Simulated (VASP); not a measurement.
OSZICAR of a VASP run on Ge (diamond):

File OSZICAR:
```
       N       E                     dE             d eps       ncg     rms          rms(c)
DAV:   1     0.150165745392E+03    0.15017E+03   -0.13622E+04  1736   0.365E+03
DAV:   2     0.978488689297E+01   -0.14038E+03   -0.13798E+03  1700   0.487E+02
DAV:   3    -0.855380803064E+01   -0.18339E+02   -0.18226E+02  1836   0.138E+02
DAV:   4    -0.909510294125E+01   -0.54129E+00   -0.54000E+00  1898   0.278E+01
DAV:   5    -0.910497622746E+01   -0.98733E-02   -0.98711E-02  1938   0.376E+00    0.300E+00
DAV:   6    -0.905861452930E+01    0.46362E-01   -0.20207E-02  1860   0.163E+00    0.180E+00
DAV:   7    -0.903126645374E+01    0.27348E-01   -0.50493E-02  1776   0.228E+00    0.153E-01
DAV:   8    -0.903296429872E+01   -0.16978E-02   -0.66029E-03  1948   0.127E+00    0.544E-02
DAV:   9    -0.903297436460E+01   -0.10066E-04   -0.27210E-04  2200   0.325E-01    0.190E-02
DAV:  10    -0.903300974102E+01   -0.35376E-04   -0.10602E-04  1794   0.142E-01    0.549E-03
DAV:  11    -0.903301136325E+01   -0.16222E-05   -0.99644E-06  2128   0.602E-02    0.198E-03
DAV:  12    -0.903301161054E+01   -0.24729E-06   -0.62951E-07  1320   0.113E-02
   1 F= -.90330116E+01 E0= -.90330152E+01  d E =-.903301E+01
```

Which electronic solver shows in the log?

It is blocked Davidson (ALGO = Normal, or the opening steps of other solvers). The INCAR had ALGO = Normal.

Can the final energy be trusted as converged?

Self-consistency was reached. It stopped with EDIFF = 1E-6, NELM = 100, NSW = 60 and EDIFFG = -0.01 after 1 ionic step (PBE GGA, plane waves, VASP's PBE PAW potentials (set 64)).

The crystal is elemental Ge in the diamond structure. It was relaxed first. The start is the result of an earlier pass.
